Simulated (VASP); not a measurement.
Input:

```xyz
4
Lattice="1.5736 -2.6577 0.0000 1.5736 2.6577 0.0000 0.0000 0.0000 5.0780" Properties=species:S:1:pos:R:3 pbc="T T T"
Si     1.5736    -0.8859     2.5390
Si     1.5736     0.8859     0.0000
C      1.5736    -0.8859     4.4432
C      1.6065     0.8859     1.9042
```

Method: PBE GGA, VASP's PBE PAW potentials (set 64) (plane waves; VASP). Settings: 520 eV cut-off, 7×7×4 Γ-centred mesh, Gaussian smearing of 0.050 eV, potentials Si C.

Task: Predict the energy per atom (σ→0), pressure.

Result: 
* **energy per atom (σ→0)**: -7.519 eV/atom
* **pressure**: -2.18 GPa

The absolute energy has meaning only against runs of the same code, potentials and settings.

The compound is SiC in the wurtzite structure, the rare 2H polytype. The cell was not relaxed at this level, atoms are displaced from their ideal sites.
